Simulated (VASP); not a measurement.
```
Zr2N2S
1.0
    3.62681     0.00000     0.00000
   -1.81341     3.14091     0.00000
    0.00000     0.00000     6.45037
Zr S N
2 1 2
Direct
  0.66667   0.33333   0.29600
  0.33333   0.66667   0.70400
  0.00000   0.00000   0.00000
  0.33333   0.66667   0.36527
  0.66667   0.33333   0.63473
```

Level of theory: HSE06 screened hybrid, VASP's PBE PAW potentials (set 64) (plane waves; VASP). Settings: 500 eV cut-off, 6×6×4 Γ-centred mesh, Gaussian smearing of 0.050 eV, potentials Zr_sv S N.

Q: Which forces act on the atoms, in eV/Å?

A: 
```
atom     Fx     Fy      Fz
----  -----  -----  ------
Zr1   0.000  0.000   0.239
Zr2   0.000  0.000  -0.239
S3    0.000  0.000   0.000
N4    0.000  0.000   0.078
N5    0.000  0.000  -0.078
```

Q: Give the stress tensor in GPa (positive for a compressed cell).

A: 
```
-3.81   0.00   0.00
 0.00  -3.81   0.00
 0.00   0.00  -3.48
```
The pressure is its mean diagonal, -3.70 GPa.

The structure comes from a computed database's Zr2SN2 entry (P-3m1); how it stands against other phases isn't given here. It was relaxed first. The cell's shape comes from a PBE relaxation.
